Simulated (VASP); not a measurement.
These are PBE GGA with spin-orbit coupling, VASP's PBE PAW potentials (set 64) (plane waves; VASP 6.6.1) values and carry that method's errors.

A VASP calculation is set up with these files.

File KPOINTS:
```
Regular mesh
0
Gamma
  9 9 3
0 0 0
```

KPOINTS_OPT:
```
k-points along high-symmetry lines
5
Line-mode
Reciprocal
  0.000000   0.000000   0.000000 ! GAMMA
 -0.000000   0.500000   0.000000 ! M

 -0.000000   0.500000   0.000000 ! M
 -0.333333   0.666667   0.000000 ! K

 -0.333333   0.666667   0.000000 ! K
  0.000000   0.000000   0.000000 ! GAMMA

  0.000000   0.000000   0.000000 ! GAMMA
  0.000000   0.000000   0.500000 ! A

  0.000000   0.000000   0.500000 ! A
 -0.000000   0.500000   0.500000 ! L

 -0.000000   0.500000   0.500000 ! L
 -0.333333   0.666667   0.500000 ! H

 -0.333333   0.666667   0.500000 ! H
  0.000000   0.000000   0.500000 ! A

 -0.000000   0.500000   0.500000 ! L
 -0.000000   0.500000   0.000000 ! M

 -0.333333   0.666667   0.500000 ! H
 -0.333333   0.666667   0.000000 ! K
```

INCAR:
```
# general
SYSTEM      =  La
PREC        =  Accurate
ENCUT       =  400
LREAL       =  .FALSE.
LASPH       =  .TRUE.   # aspherical one-centre terms

# electronic loop
EDIFF       =  1E-6   # SCF stop (eV)
NELM        =  100   # most electronic steps
ALGO        =  Normal   # blocked Davidson
LMAXMIX     =  6   # l cut-off of mixed one-centre charges

# smearing
ISMEAR      =  0   # Gaussian
SIGMA       =  0.05

# functional
GGA         =  PE   # PBE
GGA_COMPAT  =  .FALSE.

# spin
MAGMOM      =  12*0
LSORBIT     =  .TRUE.

# output
LWAVE       =  .FALSE.
LCHARG      =  .FALSE.
```

### POSCAR
```
La
1
    1.8872050887    -3.2687353263     0.0000000000
    1.8872050887     3.2687353263     0.0000000000
    0.0000000000     0.0000000000    12.0642740823
La
4
Direct
  1.0000000000   0.0000000000   0.5000000000
  1.0000000000   0.0000000000   0.0000000000
  0.3333330000   0.6666670000   0.2500000000
  0.6666670000   0.3333330000   0.7500000000
```

POTCAR, in this order: La (PBE.64 set). Program: vasp_ncl.

Output of the run:

File OSZICAR:
```
       N       E                     dE             d eps       ncg     rms          rms(c)
DAV:   1     0.587249474051E+03    0.58725E+03   -0.12263E+04  2520   0.185E+03
DAV:   2     0.137719257702E+03   -0.44953E+03   -0.44086E+03  3720   0.476E+02
DAV:   3     0.531933187078E+01   -0.13240E+03   -0.13082E+03  4128   0.318E+02
DAV:   4    -0.157356645512E+02   -0.21055E+02   -0.20538E+02  4584   0.129E+02
DAV:   5    -0.197099484199E+02   -0.39743E+01   -0.38725E+01  4960   0.541E+01    0.541E+00
DAV:   6    -0.205255761738E+02   -0.81563E+00   -0.78101E+00  4976   0.250E+01    0.260E+00
DAV:   7    -0.206847099819E+02   -0.15913E+00   -0.15551E+00  4880   0.125E+01    0.795E-01
DAV:   8    -0.207178178434E+02   -0.33108E-01   -0.32823E-01  4912   0.472E+00    0.275E-01
DAV:   9    -0.207259959953E+02   -0.81782E-02   -0.78659E-02  4744   0.220E+00    0.127E-01
DAV:  10    -0.207281439767E+02   -0.21480E-02   -0.21838E-02  4880   0.836E-01    0.842E-02
DAV:  11    -0.207288208950E+02   -0.67692E-03   -0.65110E-03  4608   0.390E-01    0.368E-02
DAV:  12    -0.207290436055E+02   -0.22271E-03   -0.21316E-03  3776   0.163E-01    0.247E-02
DAV:  13    -0.207291271949E+02   -0.83589E-04   -0.74553E-04  3520   0.979E-02    0.804E-03
DAV:  14    -0.207291549302E+02   -0.27735E-04   -0.26410E-04  3208   0.518E-02    0.434E-03
DAV:  15    -0.207291650598E+02   -0.10130E-04   -0.97723E-05  2720   0.347E-02    0.226E-03
DAV:  16    -0.207291689430E+02   -0.38833E-05   -0.37344E-05  2536   0.261E-02    0.482E-04
DAV:  17    -0.207291704215E+02   -0.14785E-05   -0.14682E-05  2320   0.184E-02    0.423E-04
DAV:  18    -0.207291709721E+02   -0.55058E-06   -0.58565E-06  2184   0.154E-02
   1 F= -.20729171E+02 E0= -.20725142E+02  d E =-.805755E-02  mag=    -0.0000     0.0000     0.0000
       N       E                     dE             ncg
       N       E                     dE             ncg
```

OUTCAR:
```
------------------------ aborting loop because EDIFF is reached ----------------------------------------
  FORCE on cell =-STRESS in cart. coord.  units (eV):
  Direction    XX          YY          ZZ          XY          YZ          ZX
  --------------------------------------------------------------------------------------
  Total       -0.0914681     -0.0914681     -0.0471248      0.0000000      0.0000000      0.0000000
  in kB       -0.9845781     -0.9845782     -0.5072593      0.0000000      0.0000000      0.0000000
  external PRESSURE =      -0.8254719 kB  Pullay stress =       0.0000000 kB
  volume of cell :      148.84
      direct lattice vectors                 reciprocal lattice vectors
     1.887205089 -3.268735326  0.000000000     0.264942058 -0.152964358  0.000000000
     1.887205089  3.268735326  0.000000000     0.264942058  0.152964358  0.000000000
     0.000000000  0.000000000 12.064274082     0.000000000  0.000000000  0.082889364
 POSITION                                       TOTAL-FORCE (eV/Angst)
 -----------------------------------------------------------------------------------
      0.00000      0.00000      6.03214        -0.000000     -0.000000     -0.000000
      0.00000      0.00000      0.00000        -0.000000     -0.000000     -0.000000
      1.88721      1.08958      3.01607        -0.000000      0.000000     -0.000000
      1.88721     -1.08958      9.04821         0.000000     -0.000000      0.000000
 -----------------------------------------------------------------------------------
    total drift:                                0.000000      0.000000      0.000000
  FREE ENERGIE OF THE ION-ELECTRON SYSTEM (eV)
  ---------------------------------------------------
  free  energy   TOTEN  =       -20.7291709721 eV

  energy  without entropy=      -20.7211134254  energy(sigma->0) =      -20.72514220

 Ion:    1  E_soc:     -0.5973490

 Ion:    2  E_soc:     -0.5973490

 Ion:    3  E_soc:     -0.6007195

 Ion:    4  E_soc:     -0.6007195
```
(Selected blocks of OUTCAR.)

### OUTCAR
```
 val. band max:        7.8598389518   @ k =   0.2222  -0.0000   0.3333

 cond. band min:       7.8987562324   @ k =   0.2222   0.2222   0.3333


 Fermi energy:         7.8782807357

 k-point     1 :       0.0000    0.0000    0.0000
  band No.  band energies     occupation
      1     -25.0290      1.00000
      2     -25.0290      1.00000
      3     -24.9353      1.00000
      4     -24.9353      1.00000
      5     -24.9143      1.00000
      6     -24.9143      1.00000
      7     -24.8172      1.00000
      8     -24.8172      1.00000
      9     -10.3591      1.00000
     10     -10.3591      1.00000
     11     -10.0295      1.00000
     12     -10.0295      1.00000
     13     -10.0091      1.00000
     14     -10.0091      1.00000
     15      -9.7298      1.00000
     16      -9.7298      1.00000
     17      -8.2160      1.00000
     18      -8.2160      1.00000
     19      -7.8053      1.00000
     20      -7.8053      1.00000
     21      -7.7859      1.00000
     22      -7.7859      1.00000
     23      -7.4744      1.00000
     24      -7.4744      1.00000
     25      -7.3834      1.00000
     26      -7.3834      1.00000
     27      -7.3523      1.00000
     28      -7.3523      1.00000
     29      -7.2580      1.00000
     30      -7.2580      1.00000
     31      -7.2279      1.00000
     32      -7.2279      1.00000
     33       4.6666      1.00000
     34       4.6666      1.00000
     35       5.9785      1.00000
     36       5.9785      1.00000
     37       6.0068      1.00000
     38       6.0068      1.00000
     39       6.0997      1.00000
     40       6.0997      1.00000
     41       8.3551      0.00000
     42       8.3551      0.00000
     43       8.4922      0.00000
     44       8.4922      0.00000
     45       9.0361      0.00000
     46       9.0595      0.00000
     47       9.1244      0.00000
     48       9.1362      0.00000
     49       9.1410      0.00000
     50       9.1463      0.00000
     51       9.2165      0.00000
...
```

The solid is La in the dhcp structure. It was relaxed first. It is a metal: the printed band maximum and minimum are only the levels of the 9×9×3 mesh on either side of the Fermi energy, and the space between them is no band gap. The empty levels at Γ from band 45 up are not fully converged: in a non-magnetic crystal with inversion symmetry every level is at least doubly degenerate, even with spin-orbit coupling, so their small splittings within pairs are numerical.
